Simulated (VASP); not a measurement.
## Ni(111) over its thickness

Aim: follow surface energy, work function and relaxation of Ni(111) with the number of layers.

Method: PBE, spin-polarised from a ferromagnetic start (one magnetic atom a cell); plane waves and PAW (Ni), in the first sound run; inputs show where later runs differ, in VASP 6.6.1.

## Step 1: The starting structure

It takes space group Fm-3m (No. 225, cubic). Conventional cell: a = 3.520 Å, b = 3.520 Å, c = 3.520 Å, α = 90.00°, β = 90.00°, γ = 90.00°. Ni has 12 Ni at 2.49 Å nearest.

## Step 2: The bulk reference, job relaxation, k-mesh 19×19×19

The bulk crystal is relaxed first, so that the slabs are cut at this functional's lattice.

File INCAR:

```
SYSTEM = Ni
PREC = Accurate
ENCUT = 420
EDIFF = 1E-06
NELM = 120
ISMEAR = 1
SIGMA = 0.15
LREAL = .FALSE.
ALGO = Normal
GGA = PE
NBANDS = 12
ISPIN = 2
MAGMOM = 1
LASPH = .TRUE.
LMAXMIX = 4
LORBIT = 11
LWAVE = .FALSE.
LCHARG = .FALSE.
KPAR = 4
IBRION = 2
NSW = 30
ISIF = 3
EDIFFG = -0.01
POTIM = 0.4
```

File POSCAR:

```
Ni
1.0
    0.0000000000      1.7600000000      1.7600000000
    1.7600000000      0.0000000000      1.7600000000
    1.7600000000      1.7600000000      0.0000000000
Ni
1
Direct
    0.0000000000      0.0000000000      0.0000000000
```

File KPOINTS:

```
Automatic mesh
0
Gamma
19 19 19
0 0 0
```

PAW data sets: Ni (PBE family, release 64).

Command:

```bash
$ mpirun -np 4 vasp_std
```

The log of the run:

```text
[banner, memory and clock lines left out]
running    4 mpi-ranks, on    1 nodes
 distrk:  each k-point on    1 cores,    4 groups
 distr:  one band on    1 cores,    1 groups

 POSCAR found type information on POSCAR Ni
 POSCAR found :  1 types and       1 ions
 LDA part: xc-table for (Slater+PW92), standard interpolation
 POSCAR, INCAR and KPOINTS ok, starting setup
 FFT: planning ... GRIDC
 FFT: planning ... GRID_SOFT
 FFT: planning ... GRID
 WAVECAR not read
 entering main loop
       N       E                     dE             d eps       ncg     rms          rms(c)
DAV:   1     0.265656405815E+02    0.26566E+02   -0.39284E+03 11140   0.909E+02
DAV:   2    -0.558728394405E+01   -0.32153E+02   -0.30209E+02 11372   0.155E+02
DAV:   3    -0.648915162113E+01   -0.90187E+00   -0.89670E+00 12104   0.291E+01
DAV:   4    -0.649602507309E+01   -0.68735E-02   -0.68723E-02 12216   0.223E+00
DAV:   5    -0.649616330399E+01   -0.13823E-03   -0.13823E-03 12416   0.302E-01    0.991E+00
DAV:   6    -0.582412634193E+01    0.67204E+00   -0.14582E+01 13436   0.505E+01    0.609E+00
DAV:   7    -0.548689357339E+01    0.33723E+00   -0.25503E+00 13284   0.195E+01    0.191E+00
DAV:   8    -0.547248246903E+01    0.14411E-01   -0.15897E-02 14272   0.110E+00    0.993E-01
DAV:   9    -0.546968542348E+01    0.27970E-02   -0.23079E-03 15540   0.374E-01    0.270E-01
DAV:  10    -0.546912061875E+01    0.56480E-03   -0.67815E-04 14936   0.188E-01    0.433E-02
DAV:  11    -0.546911616485E+01    0.44539E-05   -0.68359E-05 13424   0.854E-02    0.222E-02
DAV:  12    -0.546911699040E+01   -0.82555E-06   -0.21177E-06  9672   0.123E-02
   1 F= -.54691170E+01 E0= -.54689379E+01  d E =-.546912E+01  mag=     0.6425
 curvature:   0.00 expect dE= 0.000E+00 dE for cont linesearch  0.000E+00
 trial: gam= 0.00000 g(F)=  0.133E-62 g(S)=  0.359E-03 ort = 0.000E+00 (trialstep = 0.100E+01)
 search vector abs. value=  0.359E-03
 bond charge predicted
       N       E                     dE             d eps       ncg     rms          rms(c)
DAV:   1    -0.547688278688E+01   -0.77666E-02   -0.10224E-01 13316   0.447E+00    0.756E-01
DAV:   2    -0.547184052568E+01    0.50423E-02   -0.10835E-01 13428   0.403E+00    0.442E-01
DAV:   3    -0.546929763448E+01    0.25429E-02   -0.17157E-02 13292   0.167E+00    0.118E-01
DAV:   4    -0.546916457355E+01    0.13306E-03   -0.10134E-04 12056   0.764E-02    0.675E-02
DAV:   5    -0.546914087790E+01    0.23696E-04   -0.42026E-05 14016   0.434E-02    0.152E-02
DAV:   6    -0.546914107585E+01   -0.19795E-06   -0.13857E-06  7648   0.896E-03
   2 F= -.54691411E+01 E0= -.54689460E+01  d E =-.240855E-04  mag=     0.6390
 trial-energy change:   -0.000024  1 .order   -0.000030   -0.000359    0.000299
 step:   0.5320(harm=  0.5459)  dis= 0.00000  next Energy=    -5.469212 (dE=-0.946E-04)
 bond charge predicted
       N       E                     dE             d eps       ncg     rms          rms(c)
DAV:   1    -0.547090241438E+01   -0.17615E-02   -0.22292E-02 13288   0.210E+00    0.353E-01
DAV:   2    -0.546979303298E+01    0.11094E-02   -0.24054E-02 13448   0.187E+00    0.205E-01
DAV:   3    -0.546923135341E+01    0.56168E-03   -0.37902E-03 13276   0.788E-01    0.564E-02
DAV:   4    -0.546920171654E+01    0.29637E-04   -0.24329E-05 12096   0.374E-02    0.318E-02
DAV:   5    -0.546919741317E+01    0.43034E-05   -0.95068E-06 13220   0.209E-02    0.727E-03
DAV:   6    -0.546919832061E+01   -0.90744E-06   -0.24711E-07  5632   0.456E-03
   3 F= -.54691983E+01 E0= -.54690125E+01  d E =-.813302E-04  mag=     0.6410
 curvature:  -0.27 expect dE=-0.179E-06 dE for cont linesearch -0.179E-06
 trial: gam=-0.04095 g(F)=  0.844E-63 g(S)=  0.657E-06 ort = 0.154E-04 (trialstep = 0.906E+00)
 search vector abs. value=  0.130E-08
 reached required accuracy - stopping structural energy minimisation
```

Elapsed: 32 s, on 4 MPI ranks of Intel Xeon Platinum 8488C (Sapphire Rapids), shared host; peak memory 0.57 GiB.

The logs omit lines about the potential files and the build; timing stands in the text.

OUTCAR, selected parts (step 2):

```text
ion  position               nearest neighbor table
   1  0.000  0.000  0.000-

  LATTYP: Found a face centered cubic cell.
 ALAT       =     3.5200000000

 Subroutine GETGRP returns: Found 48 space group operations
 (whereof 48 operations were pure point group operations)

The static configuration has the point symmetry O_h .

 Found    220 irreducible k-points:

   k-points           NKPTS =    220   k-points in BZ     NKDIM =    220   number of bands    NBANDS=     12

   dimension x,y,z NGX =    18 NGY =   18 NGZ =   18
   dimension x,y,z NGXF=    36 NGYF=   36 NGZF=   36

   ENCUT  =  420.0 eV  30.87 Ry    5.56 a.u.   4.16  4.16  4.16*2*pi/ulx,y,z

   NELECT =      10.0000    total number of electrons

 k-points in reciprocal lattice and weights: Automatic mesh
   0.00000000  0.00000000  0.00000000       0.000
   0.05263158  0.00000000  0.00000000       0.001
   0.10526316  0.00000000  0.00000000       0.001
   0.15789474  0.00000000  0.00000000       0.001
   0.21052632  0.00000000  0.00000000       0.001
   0.26315789  0.00000000  0.00000000       0.001
   0.31578947  0.00000000  0.00000000       0.001
   0.36842105  0.00000000  0.00000000       0.001
   0.42105263  0.00000000  0.00000000       0.001
[...]
-0.31578947  0.47368421  0.21052632       0.003
  -0.26315789  0.47368421  0.21052632       0.003

 average (electrostatic) potential at core
       1 -81.9922

 E-fermi :   9.4078

 spin component 1
 k-point     1 :       0.0000    0.0000    0.0000
  band No.  band energies     occupation
    ...
      2       6.9463      1.00000
      3       6.9463      1.00000
      4       6.9463      1.00000
      5       8.1311      1.00000
      6       8.1311      1.00000
      7      33.1342      0.00000
      8      37.0009      0.00000
      9      37.0009      0.00000
     10      37.0009      0.00000
     11      39.9431      0.00000
    ...

 k-point     2 :       0.0526    0.0000    0.0000
  band No.  band energies     occupation
    ...
      2       6.9180      1.00000
      3       6.9705      1.00000
      4       6.9705      1.00000
      5       8.1204      1.00000
      6       8.1204      1.00000
      7      32.7999      0.00000
      8      35.5403      0.00000
      9      36.7304      0.00000
     10      36.7304      0.00000
     11      40.3376      0.00000
    ...

 k-point     3 :       0.1053    0.0000    0.0000
  band No.  band energies     occupation
    ...
      2       6.8409      1.00000
      3       7.0357      1.00000
      4       7.0357      1.00000
      5       8.0964      1.00000
      6       8.0964      1.00000
      7      31.1434      0.00000
      8      34.3452      0.00000
      9      36.1816      0.00000
     10      36.1816      0.00000
     11      41.1357      0.00000
    ...

 k-point     4 :       0.1579    0.0000    0.0000
  band No.  band energies     occupation
    ...
      2       6.7377      1.00000
      3       7.1163      1.00000
      4       7.1163      1.00000
      5       8.0833      1.00000
      6       8.0833      1.00000
      7      28.5410      0.00000
      8      33.9401      0.00000
      9      35.6215      0.00000
     10      35.6215      0.00000
     11      41.0831      0.00000
    ...

 k-point     5 :       0.2105    0.0000    0.0000
  band No.  band energies     occupation
    ...
      2       6.6477      1.00000
      3       7.1713      1.00000
      4       7.1714      1.00000
      5       8.1190      1.00000
      6       8.1190      1.00000
      7      25.8208      0.00000
      8      33.5690      0.00000
      9      35.1372      0.00000
     10      35.1372      0.00000
     11      41.2093      0.00000
    ...

 k-point     6 :       0.2632    0.0000    0.0000
  band No.  band energies     occupation
    ...
      2       6.6387      1.00000
      3       7.1702      1.00000
      4       7.1702      1.00000
      5       8.2276      1.00000
      6       8.2276      1.00000
      7      23.1796      0.00000
      8      33.1045      0.00000
      9      34.7499      0.00000
     10      34.7499      0.00000
     11      40.1458      0.00000
    ...

  Total       -0.0023823     -0.0023823     -0.0023823      0.0000000      0.0000000     -0.0000000
  in kB       -0.3512604     -0.3512604     -0.3512604      0.0000000      0.0000000     -0.0000000
  external PRESSURE =      -0.3512604 kB  Pullay stress =       0.0000000 kB

  energy-cutoff  :      420.00
  volume of cell :       10.87
      direct lattice vectors                 reciprocal lattice vectors
     0.000000000  1.757987365  1.757987365    -0.284416151  0.284416151  0.284416151
     1.757987365  0.000000000  1.757987365     0.284416151 -0.284416151  0.284416151
     1.757987365  1.757987365  0.000000000     0.284416151  0.284416151 -0.284416151

 POSITION                                       TOTAL-FORCE (eV/Angst)
 -----------------------------------------------------------------------------------
      0.00000      0.00000      0.00000         0.000000      0.000000     -0.000000
 -----------------------------------------------------------------------------------
    total drift:                               -0.000000     -0.000000     -0.000000

  FREE ENERGIE OF THE ION-ELECTRON SYSTEM (eV)
  ---------------------------------------------------
  free  energy   TOTEN  =        -5.4691983206 eV

  energy  without entropy=       -5.4686408853  energy(sigma->0) =       -5.46901251

 reached required accuracy - stopping structural energy minimisation

 total charge
# of ion       s       p       d       tot
------------------------------------------
    1        0.499   0.499   8.313   9.311

 magnetization (x)
# of ion       s       p       d       tot
------------------------------------------
    1       -0.006  -0.025   0.684   0.653

[... 6 further parts left out ...]
```

CONTCAR:

```
Ni
   1.00000000000000
     0.0000000000000000    1.7579873651334121    1.7579873651334121
     1.7579873651334121    0.0000000000000000    1.7579873651334121
     1.7579873651334121    1.7579873651334121    0.0000000000000000
  Ni
     1
Direct
     0.0000000000000000    0.0000000000000000    0.0000000000000000
```

The cell holds one magnetic atom, so no antiferromagnetic order fits into it. The run keeps the 48 symmetry operations of its start, so it cannot find a distortion of lower symmetry.

The steps of the relaxation:

| step | energy less that of the first step (eV) | largest force (eV/Å) | pressure (GPa) | volume (Å³) |
| --- | --- | --- | --- | --- |
| 1 | 0.0000 | 0.0000 | -0.82 | 10.90 |
| 2 | 0.0000 | 0.0000 | 0.69 | 10.83 |
| 3 | -0.0001 | 0.0000 | -0.04 | 10.87 |

```csv
"conventional cell, symmetrised",before,after,change
a (Å),3.520,3.516,-0.1 %
b (Å),3.520,3.516,-0.1 %
c (Å),3.520,3.516,-0.1 %
volume (Å³/atom),10.90,10.87,-0.3 %
```

Final coordinates:

```cif
data_structure
_symmetry_space_group_name_H-M 'P 1'
_symmetry_Int_Tables_number 1
_cell_length_a 2.4862
_cell_length_b 2.4862
_cell_length_c 2.4862
_cell_angle_alpha 60.000
_cell_angle_beta 60.000
_cell_angle_gamma 60.000
_cell_volume 10.87
loop_
_atom_site_label
_atom_site_type_symbol
_atom_site_fract_x
_atom_site_fract_y
_atom_site_fract_z
_atom_site_occupancy
Ni1 Ni 0.00000 0.00000 0.00000 1
```

This step gave:

* electronic cycles: 24
* electrons: 10
* free energy (TOTEN): -5.469 eV
* energy at zero smearing: -5.469 eV
* Fermi energy: 9.408 eV
* moment of the cell, from the last line of the log: 0.641 μB
* metallic: yes

Spin moment in the PAW sphere by atom:

```csv
atom,spin moment in the PAW sphere (μB)
Ni1,0.653
```

The run ended after 3 ionic steps, 0.000 eV below its first step, once forces and stress met EDIFFG = -0.01.

Energy at zero smearing: -5.46901 eV.

## Step 3: The bulk reference, job self-consistent run, k-mesh 23×23×23

File INCAR:

```
SYSTEM = Ni
PREC = Normal
ENCUT = 320
EDIFF = 1E-06
NELM = 120
ISMEAR = 1
SIGMA = 0.15
LREAL = .FALSE.
ALGO = Fast
GGA = PE
NBANDS = 12
ISPIN = 2
MAGMOM = 1
LASPH = .TRUE.
LMAXMIX = 4
LORBIT = 11
LWAVE = .FALSE.
LCHARG = .FALSE.
KPAR = 4
```

File POSCAR:

```
Ni
1.0
    0.0000000000      1.7579873651      1.7579873651
    1.7579873651      0.0000000000      1.7579873651
    1.7579873651      1.7579873651      0.0000000000
Ni
1
Direct
    0.0000000000      0.0000000000      0.0000000000
```

File KPOINTS:

```
Automatic mesh
0
Gamma
23 23 23
0 0 0
```

Command:

```bash
$ mpirun -np 4 vasp_std
```

The log of the run:

```text
[... set-up lines as in an earlier step ...]
 entering main loop
       N       E                     dE             d eps       ncg     rms          rms(c)
DAV:   1     0.214344327143E+02    0.21434E+02   -0.33313E+03 18948   0.734E+02
DAV:   2    -0.587329894585E+01   -0.27308E+02   -0.25526E+02 18904   0.134E+02
DAV:   3    -0.648925524244E+01   -0.61596E+00   -0.61334E+00 20044   0.228E+01
DAV:   4    -0.649330598980E+01   -0.40507E-02   -0.40502E-02 20140   0.163E+00
DAV:   5    -0.649337655702E+01   -0.70567E-04   -0.70568E-04 20400   0.203E-01    0.990E+00
RMM:   6    -0.580654288343E+01    0.68683E+00   -0.25971E+00 21771   0.206E+01    0.648E+00
RMM:   7    -0.550243284730E+01    0.30411E+00   -0.37252E-01 21523   0.776E+00    0.212E+00
RMM:   8    -0.548307315949E+01    0.19360E-01   -0.63153E-03 25710   0.623E-01    0.980E-01
WARNING in EDDRMM: call to ZHEGV failed, returncode =   8  4     11
RMM:   9    -0.548112962028E+01    0.19435E-02   -0.78885E-04 24832   0.256E-01    0.227E-01
RMM:  10    -0.548061298619E+01    0.51663E-03   -0.25436E-04 23016   0.202E-01    0.502E-02
RMM:  11    -0.548060670401E+01    0.62822E-05   -0.55693E-05 25884   0.526E-02    0.294E-02
RMM:  12    -0.548060902569E+01   -0.23217E-05   -0.85099E-06 23777   0.211E-02    0.872E-03
RMM:  13    -0.548060849836E+01    0.52732E-06   -0.93221E-07 16086   0.804E-03
   1 F= -.54806085E+01 E0= -.54803998E+01  d E =-.626067E-03  mag=     0.6143
```

Run time: 11 s. Hardware: 4 MPI ranks; peak memory 0.54 GiB.

Parts of OUTCAR (step 3):

```text
  Total        0.0104826      0.0104826      0.0104826     -0.0000000     -0.0000000      0.0000000
  in kB        1.5456152      1.5456152      1.5456152     -0.0000000     -0.0000000      0.0000000
  external PRESSURE =       1.5456152 kB  Pullay stress =       0.0000000 kB

 POSITION                                       TOTAL-FORCE (eV/Angst)
 -----------------------------------------------------------------------------------
      0.00000      0.00000      0.00000         0.000000     -0.000000     -0.000000
 -----------------------------------------------------------------------------------
    total drift:                               -0.000000     -0.000000     -0.000000

  FREE ENERGIE OF THE ION-ELECTRON SYSTEM (eV)
  ---------------------------------------------------
  free  energy   TOTEN  =        -5.4806084984 eV

  energy  without entropy=       -5.4799824313  energy(sigma->0) =       -5.48039981

 magnetization (x)
# of ion       s       p       d       tot
------------------------------------------
    1       -0.007  -0.025   0.659   0.627

[... 3 further parts left out ...]
[key lines of the parts left out:]
E-fermi :   9.4086
```

This step gave:

- electronic cycles: 13
- free energy (TOTEN): -5.481 eV
- energy at zero smearing: -5.480 eV
- Fermi energy: 9.409 eV
- moment of the cell, from the last line of the log: 0.6143 μB

Energy at zero smearing: -5.48040 eV.

The run ends at a pressure of 0.15 GPa.

(Continued in part 2 of 8.)

[Lines on the potential files, build, host, timing and source positions are cut from VASP's logs without a mark.]

[Logs are printed without paths, hosts, clocks, repeated set-up lines and the standing remarks that a program may print on its own settings, such as how far it seeks lower states.]

[Hosts, paths, dates, database ids (printed as entryN), source tags and the programs' standing remarks are cut or masked in the printed files.]

[Runs that stopped without an error message from VASP are left out.]

[In band tables of VASP the shares of atoms and orbitals are scaled to a sum of 1 inside the atoms' spheres.]
